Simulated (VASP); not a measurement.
# InPd, relaxation of the cell: which settings are enough?

InPd, Pm-3m (no. 221), 2 atoms in the cell. MS2; PAW potentials In_d, Pd (PBE set). VASP 6.6.1. The cell is changed on purpose: volume scaled by 1.03.

Wanted: cell volume within 0.2 %; lattice lengths within 0.1 %; shortest distances from each atom, periodic images included within 0.005 Å.

What the run is for: cell; Accuracy asked: standard.

The series start from Plane-wave cutoff (eV): 380; Smearing width (eV): 0.1; k-point mesh: 9 × 9 × 9; Relaxation passes: 2; Ionic threshold (EDIFFG): -0.005; Electronic threshold (eV): 1e-6; Precision mode (PREC): Accurate; Relaxation algorithm: IBRION=2 POTIM=0.5. Each series keeps the choices made before it, and each single choice may use up half of a tolerance. Times cover all steps of a run.

## Plane-wave cutoff (eV)

| Plane-wave cutoff (eV) | Cell volume (Å³) | Lattice lengths, largest deviation against the largest value | Shortest distances from each atom, periodic images included, largest deviation (Å) | Time (s) |
|---|---|---|---|---|
| 250 | 33.87 | 0.43 % | 0.0120 | 42 |
| 290 | 34.14 | 0.16 % | 0.0045 | 55 |
| 320 | 34.08 | 0.22 % | 0.0062 | 50 |
| 380 | 34.26 | 0.041 % | 0.0011 | 53 |
| 440 | 34.35 | 0.045 % | 0.0013 | 111 |
| 520 | 34.32 | 0.019 % | 0.0005 | 79 |
| 650 (reference) | 34.3 | 0 % | 0.0000 | 94 |

Chosen: 520, the loosest value from which every tighter one stays within half of the tolerance.

## Smearing width (eV)

| Smearing width (eV) | Cell volume (Å³) | Lattice lengths, largest deviation against the largest value | Shortest distances from each atom, periodic images included, largest deviation (Å) | Time (s) |
|---|---|---|---|---|
| 0.4 | 34.32 | 0.0012 % | 0.0000 | 75 |
| 0.3 | 34.3 | 0.018 % | 0.0005 | 73 |
| 0.2 | 34.31 | 0.0089 % | 0.0003 | 82 |
| 0.15 | 34.31 | 0.0052 % | 0.0001 | 110 |
| 0.1 | 34.32 | 0.0086 % | 0.0002 | 79 |
| 0.05 (reference) | 34.32 | 0 % | 0.0000 | 86 |

Chosen: 0.4.

These runs use the 9 × 9 × 9 mesh.

## k-point mesh

| k-point mesh | Cell volume (Å³) | Lattice lengths, largest deviation against the largest value | Shortest distances from each atom, periodic images included, largest deviation (Å) | Time (s) |
|---|---|---|---|---|
| 4 × 4 × 4 | 34.34 | 0.071 % | 0.0020 | 43 |
| 5 × 5 × 5 | 34.49 | 0.21 % | 0.0060 | 38 |
| 6 × 6 × 6 | 34.37 | 0.096 % | 0.0027 | 51 |
| 7 × 7 × 7 | 34.28 | 0.0083 % | 0.0002 | 74 |
| 9 × 9 × 9 | 34.32 | 0.045 % | 0.0013 | 75 |
| 11 × 11 × 11 (reference) | 34.27 | 0 % | 0.0000 | 121 |

Chosen: 11 × 11 × 11; the next looser run is off by more than half of the tolerance, so convergence isn't shown beyond this value.

## Relaxation passes

| Relaxation passes | Cell volume (Å³) | Lattice lengths, largest deviation against the largest value | Shortest distances from each atom, periodic images included, largest deviation (Å) | Time (s) |
|---|---|---|---|---|
| 1 | 34.24 | 0.03 % | 0.0008 | 79 |
| 2 | 34.27 | 0 % | 0.0000 | 121 |
| 3 (reference) | 34.27 | 0 % | 0.0000 | 156 |

Chosen: 1.

## Ionic threshold (EDIFFG)

| Ionic threshold (EDIFFG) | Cell volume (Å³) | Lattice lengths, largest deviation against the largest value | Shortest distances from each atom, periodic images included, largest deviation (Å) | Time (s) |
|---|---|---|---|---|
| -0.05 | 34.24 | 0.032 % | 0.0009 | 101 |
| -0.02 | 34.24 | 0.032 % | 0.0009 | 92 |
| -0.01 | 34.24 | 0.032 % | 0.0009 | 90 |
| -0.005 | 34.24 | 0.032 % | 0.0009 | 79 |
| -0.002 (reference) | 34.27 | 0 % | 0.0000 | 114 |

Chosen: -0.05.

## Electronic threshold (eV)

| Electronic threshold (eV) | Cell volume (Å³) | Lattice lengths, largest deviation against the largest value | Shortest distances from each atom, periodic images included, largest deviation (Å) | Time (s) |
|---|---|---|---|---|
| 0.0001 | 34.02 | 0.22 % | 0.0061 | 80 |
| 1e-5 | 34.23 | 0.012 % | 0.0003 | 78 |
| 1e-6 | 34.24 | 0.00062 % | 0.0000 | 101 |
| 1e-7 (reference) | 34.24 | 0 % | 0.0000 | 94 |

Chosen: 1e-5.

## Precision mode (PREC)

| Precision mode (PREC) | Cell volume (Å³) | Lattice lengths, largest deviation against the largest value | Shortest distances from each atom, periodic images included, largest deviation (Å) | Time (s) |
|---|---|---|---|---|
| Normal | 34.19 | 0.036 % | 0.0010 | 30 |
| Accurate (reference) | 34.23 | 0 % | 0.0000 | 78 |

Chosen: Accurate; the one before it in the list is off by more than half of the tolerance.

## Relaxation algorithm

| Relaxation algorithm | Cell volume (Å³) | Lattice lengths, largest deviation against the largest value | Shortest distances from each atom, periodic images included, largest deviation (Å) | Time (s) |
|---|---|---|---|---|
| IBRION=2 POTIM=0.5 | 34.23 | 0 % | 0.0000 | 78 |
| IBRION=2 POTIM=0.2 | 34.17 | 0.05 % | 0.0014 | 75 |
| IBRION=1 POTIM=0.5 | 34.27 | 0.046 % | 0.0013 | 76 |
| IBRION=1 POTIM=0.2 | 34.19 | 0.031 % | 0.0009 | 75 |

Chosen: IBRION=2 POTIM=0.5; no other choice that stays within half of the tolerance saves 30 % of the time.

## All choices together

| Input | Cell volume (Å³) | Lattice lengths, largest deviation against the largest value | Shortest distances from each atom, periodic images included, largest deviation (Å) | Time (s) |
|---|---|---|---|---|
| the program's defaults (naive) | 33.85 | 0.41 % | 0.0114 | 6.9 |
| chosen settings | 34.23 | 0.043 % | 0.0012 | 78 |
| reference settings throughout | 34.27 | 0 % | 0.0000 | 260 |

The chosen settings stay within the tolerance of the reference run, but the reference itself isn't shown to be converged in: k-point mesh.

Values of the reference run: Lattice lengths: 3.248, 3.248, 3.248 Å; Shortest distances from each atom, periodic images included: 2.813, 2.813, 2.813, 2.813, 2.813, 2.813, 2.813, 2.813 Å.

## The input

INCAR.step1:
```
SYSTEM = InPd
METAGGA = MS2
ISMEAR = 1
SIGMA = 0.4
LWAVE = .False.
LCHARG = .False.
NSW = 80
PREC = Accurate
LASPH = .True.
LREAL = .False.
ALGO = Normal
EDIFF = 1E-5
NELM = 120
GGA_COMPAT = .False.
IBRION = 2
ISIF = 3
EDIFFG = -0.05
NELMIN = 4
ENCUT = 520
LMIXTAU = .True.
KPAR = 4
POTIM = 0.5
```

INCAR.step2, as INCAR.step1 but for:
```
- NSW = 80
- IBRION = 2
- ISIF = 3
- EDIFFG = -0.05
- NELMIN = 4
- POTIM = 0.5
+ ISIF = 2
```

KPOINTS:
```
Automatic mesh
0
Gamma
  11 11 11
  0 0 0
```

POSCAR.step1:
```
InPd
1.0
    3.3042817857      0.0000000000      0.0000000000
    0.0000000000      3.3042817857      0.0000000000
    0.0000000000      0.0000000000      3.3042817857
In Pd
1 1
Direct
    0.0000000000      0.0000000000      0.0000000000
    0.5000000000      0.5000000000      0.5000000000
```

Commands (each step's output is kept before the next begins):
```
cat potpaw_PBE.64/In_d/POTCAR potpaw_PBE.64/Pd/POTCAR > POTCAR
cp INCAR.step1 INCAR
cp POSCAR.step1 POSCAR
mpirun -np 4 vasp_std > vasp.out
cp CONTCAR POSCAR
cp INCAR.step2 INCAR
mpirun -np 4 vasp_std > vasp.out
```

The chosen input took VASP 6.6.1 78 s on 4 cores (AMD EPYC 9R45 (Zen 5)), a shared host.

## An input that fails: too few ionic steps

It ends without the result that was asked for.

Changes against the starting input:
```
(steps 1 and 2)
- NSW = 80
- NELM = 120
+ NSW = 2
+ NELM = 92
```
